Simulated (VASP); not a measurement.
These are PBE GGA, VASP's PBE PAW potentials (set 64) (plane waves; VASP) values and carry that method's errors.

VASP ran on this input.

**POSCAR**
```
SiC
4.8593030
  0.6091888075   0.0000000000   0.0000000000
 -0.3045945067   0.5275729873   0.0000000000
  0.0000000000   0.0000000000   1.0000000000
Si C
2 2
Cartesian
 -0.0000003732   0.3517155007   0.4996000000
  0.3045946741   0.1758574866   0.9996000000
 -0.0000003732   0.3517155007   0.8754000000
  0.3045946741   0.1758574866   0.3754000000
```

INCAR:
```
# general
SYSTEM=SiC
PREC  =Accurate
ENCUT =400   # plane-wave cut-off (eV)
LREAL =.False.   # projection in real space or not
LASPH =.True.   # aspherical one-centre terms

# electronic loop
EDIFF =1E-6
NELM  =100   # most electronic steps
ALGO  =Normal

# smearing
ISMEAR=0   # Gaussian
SIGMA =0.01

# functional
GGA   =PE   # PBE

# ions
ISIF  =2   # forces and stress, cell fixed

# output
LWAVE =.False.
LCHARG=.False.
```

KPOINTS:
```
Automatic mesh
0
Gamma
13 13 7
0 0 0
```

POTCAR, in this order: Si C (PBE.64 set). Program: vasp_std.

Output

File OSZICAR:
```
       N       E                     dE             d eps       ncg     rms          rms(c)
DAV:   1     0.298439120135E+02    0.29844E+02   -0.65532E+03  2024   0.978E+02
DAV:   2    -0.315144384168E+02   -0.61358E+02   -0.56244E+02  2864   0.178E+02
DAV:   3    -0.339761912603E+02   -0.24618E+01   -0.24508E+01  2652   0.366E+01
DAV:   4    -0.339983604782E+02   -0.22169E-01   -0.22159E-01  2472   0.408E+00
DAV:   5    -0.339986817784E+02   -0.32130E-03   -0.32126E-03  2624   0.460E-01    0.143E+01
DAV:   6    -0.298130521197E+02    0.41856E+01   -0.11103E+01  2444   0.219E+01    0.660E+00
DAV:   7    -0.296244763264E+02    0.18858E+00   -0.12377E+00  2520   0.745E+00    0.277E+00
DAV:   8    -0.296074357016E+02    0.17041E-01   -0.57287E-02  2388   0.176E+00    0.535E-01
DAV:   9    -0.296067039983E+02    0.73170E-03   -0.59727E-03  2532   0.602E-01    0.131E-01
DAV:  10    -0.296069142966E+02   -0.21030E-03   -0.53155E-04  2424   0.174E-01    0.500E-02
DAV:  11    -0.296069239353E+02   -0.96388E-05   -0.57211E-05  2460   0.636E-02    0.123E-02
DAV:  12    -0.296069249288E+02   -0.99348E-06   -0.36309E-06  2488   0.138E-02
   1 F= -.29606925E+02 E0= -.29606925E+02  d E =-.107987E-14
```

### OUTCAR
```
------------------------ aborting loop because EDIFF is reached ----------------------------------------
  FORCE on cell =-STRESS in cart. coord.  units (eV):
  Direction    XX          YY          ZZ          XY          YZ          ZX
  --------------------------------------------------------------------------------------
  Total        8.0103606      8.0103607      7.7576610     -0.0000016      0.0000000     -0.0000000
  in kB      348.0216332    348.0216389    337.0427375     -0.0000679      0.0000000     -0.0000000
  external PRESSURE =     344.3620032 kB  Pullay stress =       0.0000000 kB
  volume of cell :       36.88
      direct lattice vectors                 reciprocal lattice vectors
     2.960233000  0.000000000  0.000000000     0.337811247  0.195035478  0.000000000
    -1.480117000  2.563637000  0.000000000     0.000000000  0.390070825  0.000000000
     0.000000000  0.000000000  4.859303000     0.000000000  0.000000000  0.205790830
  FREE ENERGIE OF THE ION-ELECTRON SYSTEM (eV)
  ---------------------------------------------------
  free  energy   TOTEN  =       -29.6069249288 eV

  energy  without entropy=      -29.6069249288  energy(sigma->0) =      -29.60692493
```
(Selected blocks of OUTCAR.)

At this cut-off the stress carries a Pulay error, which pulls relaxed volumes low.

The structure comes from a computed database's SiC entry; how it stands against other phases isn't given here. The cell was not relaxed at this level: it is a wurtzite (2H) lattice scaled by 0.98 from one that was already compressed, so the volume lies more than 5.9 % below equilibrium, and the large pressure is mostly that of a compressed crystal.
